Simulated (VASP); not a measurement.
Calculation: LDA (Ceperley-Alder, Perdew-Zunger), VASP's LDA PAW potentials (set 64) (plane waves; VASP 6.6.1).

Input for VASP

INCAR:
```
! general
SYSTEM  = InP
PREC    = Accurate
ENCUT   = 400
LREAL   = .FALSE.
LASPH   = .TRUE.

! electronic loop
EDIFF   = 1E-6
NELM    = 100
ALGO    = Normal
LMAXMIX = 4

! smearing
ISMEAR  = 0
SIGMA   = 0.05

! ions
ISIF    = 2

! output
LWAVE   = .TRUE.
LCHARG  = .FALSE.
LORBIT  = 11
```

POSCAR:
```
InP
1
    4.2496051011     0.0000000000     0.0000000000
    0.0000000000     4.2496051011     0.0000000000
    0.0000000000     0.0000000000     5.6111657536
In P
2 2
Direct
  0.0000000000   0.0000000000   0.0000000000
  0.5000000000   0.5000000000   0.5000000000
  0.5000000000   0.0000000000   0.2500000000
  0.0000000000   0.5000000000   0.7500000000
```

KPOINTS_OPT:
```
k-points along high-symmetry lines
15
Line-mode
Reciprocal
  0.000000   0.000000   0.000000 ! GAMMA
  0.500000   0.500000   0.000000 ! S

  0.000000   0.000000   0.000000 ! GAMMA
  0.000000   0.000000   0.500000 ! Z

  0.000000   0.000000   0.000000 ! GAMMA
  0.500000   0.000000   0.000000 ! X

  0.000000   0.000000   0.000000 ! GAMMA
  0.000000   0.500000   0.000000 ! Y

  0.000000   0.000000   0.000000 ! GAMMA
  0.500000   0.000000   0.500000 ! U

  0.000000   0.000000   0.000000 ! GAMMA
  0.000000   0.500000   0.500000 ! T

  0.500000   0.500000   0.000000 ! S
  0.500000   0.500000   0.500000 ! R

  0.000000   0.000000   0.500000 ! Z
  0.500000   0.500000   0.500000 ! R
```

File KPOINTS:
```
Regular mesh
0
gamma
6 6 4
```

POTCAR, in this order: In_d P (LDA.64 set). Program: vasp_std.

Output

File OSZICAR:
```
       N       E                     dE             d eps       ncg     rms          rms(c)
DAV:   1     0.273090228232E+03    0.27309E+03   -0.14558E+04  1320   0.157E+03
DAV:   2     0.777737937524E+01   -0.26531E+03   -0.26045E+03  1338   0.383E+02
DAV:   3    -0.190824737321E+02   -0.26860E+02   -0.26647E+02  1676   0.144E+02
DAV:   4    -0.200972108950E+02   -0.10147E+01   -0.10133E+01  1598   0.304E+01
DAV:   5    -0.201542959173E+02   -0.57085E-01   -0.57079E-01  2060   0.607E+00    0.816E+00
DAV:   6    -0.193728576303E+02    0.78144E+00   -0.17693E+00  1792   0.182E+01    0.470E+00
DAV:   7    -0.193018667898E+02    0.70991E-01   -0.58001E-01  2076   0.472E+00    0.160E+00
DAV:   8    -0.192900527196E+02    0.11814E-01   -0.71997E-02  2010   0.315E+00    0.632E-01
DAV:   9    -0.192891858266E+02    0.86689E-03   -0.14347E-02  1804   0.182E+00    0.213E-01
DAV:  10    -0.192887601478E+02    0.42568E-03   -0.17163E-03  2016   0.593E-01    0.109E-01
DAV:  11    -0.192887717509E+02   -0.11603E-04   -0.36917E-04  2046   0.159E-01    0.103E-01
DAV:  12    -0.192887688984E+02    0.28526E-05   -0.46551E-05  1426   0.421E-02    0.251E-02
DAV:  13    -0.192887681147E+02    0.78371E-06   -0.43919E-06  1388   0.254E-02
   1 F= -.19288768E+02 E0= -.19288768E+02  d E =-.384783E-06
       N       E                     dE             ncg
       N       E                     dE             ncg
       N       E                     dE             ncg
       N       E                     dE             ncg
```

**OUTCAR**
```
------------------------ aborting loop because EDIFF is reached ----------------------------------------
  FORCE on cell =-STRESS in cart. coord.  units (eV):
  Direction    XX          YY          ZZ          XY          YZ          ZX
  --------------------------------------------------------------------------------------
  Total       -1.6477226     -1.6477226     -0.0024995      0.0000000      0.0000000     -0.0000000
  in kB      -26.0522020    -26.0522020     -0.0395196      0.0000000      0.0000000     -0.0000000
  external PRESSURE =     -17.3813079 kB  Pullay stress =       0.0000000 kB
  volume of cell :      101.33
      direct lattice vectors                 reciprocal lattice vectors
     4.249605101  0.000000000  0.000000000     0.235315983  0.000000000  0.000000000
     0.000000000  4.249605101  0.000000000     0.000000000  0.235315983  0.000000000
     0.000000000  0.000000000  5.611165754     0.000000000  0.000000000  0.178216086
  FREE ENERGIE OF THE ION-ELECTRON SYSTEM (eV)
  ---------------------------------------------------
  free  energy   TOTEN  =       -19.2887681147 eV

  energy  without entropy=      -19.2887677299  energy(sigma->0) =      -19.28876792

 total charge

# of ion       s       p       d       tot
------------------------------------------
    1        0.845   0.773   9.895  11.512
    2        0.845   0.773   9.895  11.512
    3        1.036   1.477   0.000   2.513
    4        1.036   1.477   0.000   2.513
--------------------------------------------------
tot          3.762   4.499  19.789  28.051
```
(Selected blocks of OUTCAR.)

The compound is InP in the zinc blende structure. This cell is a film held at an in-plane strain of +3 % and +3 %.
